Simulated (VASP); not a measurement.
Data:

```
CELL_PARAMETERS angstrom
      2.06500    -3.57668     0.00000
      2.06500     3.57668     0.00000
      0.00000     0.00000     5.79000
ATOMIC_POSITIONS crystal
  Mn 0.00000 0.00000 0.50000
  Mn 0.00000 0.00000 0.00000
  Sb 0.33333 0.66667 0.25000
  Sb 0.66667 0.33333 0.75000
```
Starting moments (μB, in the order of the record's atoms Mn Mn Sb Sb): 3.6 3.6 0.0 0.0.

These are PBE GGA + U (Dudarev), VASP's PBE PAW potentials (set 64) (plane waves; VASP) values and carry that method's errors. Run with 400 eV cut-off, 8×8×5 Γ-centred mesh, first-order Methfessel-Paxton smearing of 0.10 eV, potentials Mn_pv Sb, U − J: Mn 3.00 eV.

The moments were started parallel, and other spin orders were not tried in this run.

**Question.** Give the stress tensor in GPa (positive for a compressed cell).

**Answer.** 
```
5.35  0.00  0.00
0.00  5.35  0.00
0.00  0.00  6.79
```
The pressure is its mean diagonal, 5.83 GPa.

The compound is MnSb in the NiAs type structure. The cell was not relaxed at this level. The run is one of a series of settings (LDAU = .TRUE., LDAUJ = 0 0, LDAUL = 2 -1, LDAUTYPE = 2, LDAUU = 3.0 0 against the base run), some of them coarse on purpose.
